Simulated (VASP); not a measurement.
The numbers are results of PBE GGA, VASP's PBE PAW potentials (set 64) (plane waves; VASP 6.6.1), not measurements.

Input for VASP

**INCAR**
```
ALGO  =  Normal
EDIFF  =  1E-6
ENCUT  =  300
GGA  =  PE
ISIF  =  2
ISMEAR  =  0
LASPH  =  T
LCHARG  =  F
LMAXMIX  =  4
LREAL  =  F
LWAVE  =  F
NELM  =  100
PREC  =  Accurate
SIGMA  =  0.136
SYSTEM  =  PdIn
```

### POSCAR
```
PdIn
1
    3.2500000000     0.0000000000     0.0000000000
    0.0000000000     3.2500000000     0.0000000000
    0.0000000000     0.0000000000     3.2500000000
In Pd
1 1
Direct
  0.5013010000   0.4983590000   0.4934660000
 -0.0013010000   0.0016410000   0.0065340000
```

**KPOINTS**
```
K-points
0
Gamma
 8 8 8
```

POTCAR, in this order: In_d Pd (PBE.64 set). Program: vasp_std.

### Question
What will the output report for the number of irreducible k-points (NKPTS), largest plane-wave count, number of space-group operations, FFT grid (NGX, NGY, NGZ)?

### Answer

| Property | Value |
|---|---|
| number of irreducible k-points (NKPTS) | 260 |
| largest plane-wave count | 437 |
| number of space-group operations | 1 |
| FFT grid (NGX, NGY, NGZ) | 18 × 18 × 18 |

The structure is a typed PdIn crystal. The cell was not relaxed at this level, atoms are displaced from their ideal sites. The electron count is odd and the run is not spin-polarised, which forces a metal.
